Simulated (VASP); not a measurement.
Output of a VASP run:

**OSZICAR**
```
       N       E                     dE             d eps       ncg     rms          rms(c)
DAV:   1    -0.183346701361E+02   -0.18335E+02   -0.44233E-03  1068   0.881E-01    0.635E-03
DAV:   2    -0.183346690955E+02    0.10407E-05   -0.57066E-06  1264   0.239E-02    0.277E-03
DAV:   3    -0.183346691076E+02   -0.12173E-07   -0.62798E-07   608   0.528E-03    0.190E-03
DAV:   4    -0.183346695024E+02   -0.39480E-06   -0.15265E-07   568   0.357E-03
   1 F= -.20112439E+02 E0= -.20112439E+02  d E =-.176775E-11
```

**OUTCAR**
```
------------------------ aborting loop because EDIFF is reached ----------------------------------------
 Edisp (eV)   -1.77777
  FORCE on cell =-STRESS in cart. coord.  units (eV):
  Direction    XX          YY          ZZ          XY          YZ          ZX
  --------------------------------------------------------------------------------------
  Total      -0.25517    -0.25517    -0.23006     0.00000     0.00000    -0.00000
  in kB      -1.04818    -1.04818    -0.94503     0.00000     0.00000    -0.00000
  external pressure =       -1.01 kB  Pullay stress =        0.00 kB
  volume of cell :      390.03
      direct lattice vectors                 reciprocal lattice vectors
     4.359844413  0.000000000  0.000000000     0.229365983  0.132424521  0.000000000
    -2.179922207  3.775735759  0.000000000     0.000000000  0.264849042  0.000000000
     0.000000000  0.000000000 23.693481185     0.000000000  0.000000000  0.042205702
 POSITION                                       TOTAL-FORCE (eV/Angst)
 -----------------------------------------------------------------------------------
     -0.00000      2.51716      9.79675         0.000000      0.000000      0.008857
      0.00000      0.00000     13.89673        -0.000000     -0.000000     -0.008857
      0.00000      0.00000      8.05764        -0.000000      0.000000      0.016871
      2.17992      1.25858     11.84674        -0.000000     -0.000000     -0.000000
     -0.00000      2.51716     15.63584         0.000000     -0.000000     -0.016871
 -----------------------------------------------------------------------------------
    total drift:                                0.002321     -0.001340      0.000690
  FREE ENERGIE OF THE ION-ELECTRON SYSTEM (eV)
  ---------------------------------------------------
  free  energy   TOTEN  =       -20.1124394320 eV

  energy  without entropy=      -20.1124394320  energy(sigma->0) =      -20.11243943

 total charge

# of ion       s       p       d       tot
------------------------------------------
    1        1.605   1.116   9.949  12.670
    2        1.605   1.116   9.949  12.670
    3        1.395   1.939   0.018   3.352
    4        1.381   1.988   0.022   3.391
    5        1.395   1.939   0.018   3.352
--------------------------------------------------
tot          7.380   8.098  19.956  35.434
```
(Selected blocks of OUTCAR.)

**POSCAR**
```
Bi2Te3 monolayer
1
    4.3598444130     0.0000000000    -0.0000000000
   -2.1799222066     3.7757357591     0.0000000000
    0.0000000000     0.0000000000    23.6934811854
Bi Te
2 3
Direct
  0.3333330000   0.6666670000   0.4134789193
  0.0000000000   1.0000000000   0.5865210807
  0.0000000000   0.0000000000   0.3400782983
  0.6666670000   0.3333330000   0.5000000000
  0.3333330000   0.6666670000   0.6599217017
```

**Question.** Write an INCAR and KPOINTS that could have produced this output.

**Answer.** Several could match; the one computed here: the input of the run itself, PBE GGA with D3 dispersion (Becke-Johnson damping), plane waves, VASP's PBE PAW potentials (set 64).

**KPOINTS**
```
kpoints
0
G
  12 12 1
0 0 0
```

INCAR:
```
SYSTEM = Bi2Te3 monolayer
PREC = Normal; ENCUT = 400; LREAL = .False.
LASPH = .True.
EDIFF = 1E-6; NELM = 100; NELMIN = 4
ALGO = Normal; LMAXMIX = 4
ISMEAR = 0; SIGMA = 0.05
GGA = PE; IVDW = 12
LWAVE = .False.; LCHARG = .False.; LORBIT = 11
LVHAR = .True.
```

POTCAR, in this order: Bi_d Te (PBE.64 set). Program: vasp_std. Read from the step before: WAVECAR.

The cell is a sheet with vacuum, built from Bi2Te3 (tetradymite).
